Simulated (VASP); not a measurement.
A VASP calculation is set up with these files.

**INCAR**
```
SYSTEM = Mg
PREC = Accurate
ENCUT = 400
EDIFF = 1E-6
NELM = 25
ALGO = VeryFast
LREAL = .FALSE.
LASPH = .TRUE.
ISMEAR = 1
SIGMA = 0.1
GGA = PE
LWAVE = .FALSE.
LCHARG = .FALSE.
ISIF = 2
HFSCREEN = 0.2
AEXX = 0.25
LHFCALC = .TRUE.
PRECFOCK = Fast
ISYM = 3
```

KPOINTS:
```
Automatic mesh
0
Gamma
2 2 2
0 0 0
```

### POSCAR
```
Mg
1
   -1.8359900000     1.8359900000     1.6794050000
    1.8359900000    -1.8359900000     1.6794050000
    1.8359900000     1.8359900000    -1.6794050000
Mg
1
Direct
  0.0000000000   0.0000000000   0.0000000000
```

POTCAR, in this order: Mg (PBE.64 set). Program: vasp_std.

Output of the run:

standard output:
```
 POSCAR found type information on POSCAR Mg
 POSCAR found :  1 types and       1 ions
 Reading from existing POTCAR
 Reading from existing POTCAR
 LDA part: xc-table for (Slater+PW92), standard interpolation
 POSCAR, INCAR and KPOINTS ok, starting setup
 WAVECAR not read
 entering main loop
       N       E                     dE             d eps       ncg     rms          rms(c)
RMM:   1    -0.974295099163E+02   -0.97430E+02   -0.21797E+02    20   0.145E+02
RMM:   2    -0.100728257950E+03   -0.32987E+01   -0.19354E+01    20   0.289E+01
RMM:   3    -0.101001139979E+03   -0.27288E+00   -0.11859E+00    20   0.603E+00
RMM:   4    -0.101064890067E+03   -0.63750E-01   -0.19223E-01    20   0.235E+00
RMM:   5    -0.101092012794E+03   -0.27123E-01   -0.47887E-02    20   0.936E-01
RMM:   6    -0.101103026392E+03   -0.11014E-01   -0.19010E-02    20   0.575E-01
RMM:   7    -0.101106660008E+03   -0.36336E-02   -0.11544E-02    20   0.399E-01
RMM:   8    -0.101107575966E+03   -0.91596E-03   -0.93215E-03    20   0.333E-01
RMM:   9    -0.101107900930E+03   -0.32496E-03   -0.86578E-03    60   0.308E-01
RMM:  10    -0.101107934874E+03   -0.33943E-04   -0.84466E-03    64   0.294E-01
RMM:  11    -0.101107977002E+03   -0.42128E-04   -0.83693E-03    55   0.283E-01
RMM:  12    -0.101107998814E+03   -0.21812E-04   -0.76143E-03    62   0.265E-01    0.803E-01
RMM:  13     0.309816255365E+01    0.10421E+03   -0.43152E-01    73   0.485E+00    0.743E-01
RMM:  14     0.315193743098E+01    0.53775E-01   -0.73872E-03    51   0.339E-01    0.451E-01
RMM:  15     0.314873813018E+01   -0.31993E-02   -0.65004E-03    51   0.284E-01    0.273E-01
RMM:  16     0.314561803564E+01   -0.31201E-02   -0.58897E-03    52   0.246E-01    0.166E-01
RMM:  17     0.314336777132E+01   -0.22503E-02   -0.56793E-03    52   0.226E-01    0.101E-01
RMM:  18     0.314188306980E+01   -0.14847E-02   -0.55156E-03    53   0.211E-01    0.612E-02
RMM:  19     0.314093397025E+01   -0.94910E-03   -0.55066E-03    54   0.203E-01    0.372E-02
RMM:  20     0.314033287193E+01   -0.60110E-03   -0.53827E-03    58   0.191E-01    0.227E-02
RMM:  21     0.313996237111E+01   -0.37050E-03   -0.53441E-03    58   0.185E-01    0.140E-02
RMM:  22     0.313973854817E+01   -0.22382E-03   -0.53077E-03    51   0.181E-01    0.859E-03
RMM:  23     0.313960144098E+01   -0.13711E-03   -0.52970E-03    45   0.179E-01    0.533E-03
RMM:  24     0.313951835180E+01   -0.83089E-04   -0.52763E-03    45   0.175E-01    0.329E-03
RMM:  25     0.313946646608E+01   -0.51886E-04   -0.52685E-03    47   0.174E-01

 -----------------------------------------------------------------------------
|                                                                             |
|           W    W    AA    RRRRR   N    N  II  N    N   GGGG   !!!           |
|           W    W   A  A   R    R  NN   N  II  NN   N  G    G  !!!           |
|           W    W  A    A  R    R  N N  N  II  N N  N  G       !!!           |
|           W WW W  AAAAAA  RRRRR   N  N N  II  N  N N  G  GGG   !            |
|           WW  WW  A    A  R   R   N   NN  II  N   NN  G    G                |
|           W    W  A    A  R    R  N    N  II  N    N   GGGG   !!!           |
|                                                                             |
|     The electronic self-consistency was not achieved in the given           |
|     number of steps (NELM). The forces and other quantities evaluated       |
|     might not be reliable so examine the results carefully. If you find     |
|     spurious results, we suggest increasing NELM, if you were close to      |
|     convergence or switching to a different ALGO or adjusting the           |
|     density mixing parameters otherwise.                                    |
|                                                                             |
 -----------------------------------------------------------------------------

   1 F= 0.31394665E+01 E0= 0.31426966E+01  d E =-.969046E-02
```

OUTCAR:
```
------------------------ aborting loop EDIFF was not reached (unconverged)  ----------------------------
  FORCE on cell =-STRESS in cart. coord.  units (eV):
  Direction    XX          YY          ZZ          XY          YZ          ZX
  --------------------------------------------------------------------------------------
  Total        0.8958428      0.8958428     -0.7257653      0.0000000     -0.0000000      0.0000000
  in kB       63.3849784     63.3849784    -51.3512181      0.0000000     -0.0000000      0.0000000
  external PRESSURE =      25.1395796 kB  Pullay stress =       0.0000000 kB
  volume of cell :       22.64
      direct lattice vectors                 reciprocal lattice vectors
    -1.835990000  1.835990000  1.679405000     0.000000000  0.272332638  0.297724492
     1.835990000 -1.835990000  1.679405000     0.272332638  0.000000000  0.297724492
     1.835990000  1.835990000 -1.679405000     0.272332638  0.272332638  0.000000000
 POSITION                                       TOTAL-FORCE (eV/Angst)
 -----------------------------------------------------------------------------------
      0.00000      0.00000      0.00000         0.000000     -0.000000      0.000000
 -----------------------------------------------------------------------------------
    total drift:                               -0.000005      0.000020     -0.000003
  FREE ENERGIE OF THE ION-ELECTRON SYSTEM (eV)
  ---------------------------------------------------
  free  energy   TOTEN  =         3.1394664661 eV

  energy  without entropy=        3.1491569291  energy(sigma->0) =        3.14269662

  exchange ACFDT corr.  =        -0.13375923  see jH, gK, PRB 81, 115126
```
(Selected blocks of OUTCAR.)

Q: Read input and log: which fault does this run have?
(A) LEPSILON was set with a meta-GGA
(B) the Γ-only program was given a k-mesh
(C) ISPIN is misspelt, so the run is not spin-polarised
(D) a hybrid functional was run with ALGO = VeryFast

A: D, a hybrid functional was run with ALGO = VeryFast. Convergence was not reached. Against the mended run on the same k-mesh, the energy per atom (σ→0) increases by 3.521 eV/atom; the pressure rises by 1.20 GPa.

To mend it, set ALGO = Normal.

The mended run (HSE06 screened hybrid, plane waves, VASP's PBE PAW potentials (set 64)) converges, and its OSZICAR ends with
```
   1 F= -.38059792E+00 E0= -.37824713E+00  d E =-.705237E-02
```

The structure comes from a computed database's Mg entry (I4/mmm); how it stands against other phases isn't given here. The cell was not relaxed at this level. Both runs use a 2×2×2 k-mesh, which is far too coarse for a metal: the mended run is converged in its self-consistency, but its energy and pressure are not converged in k-points.
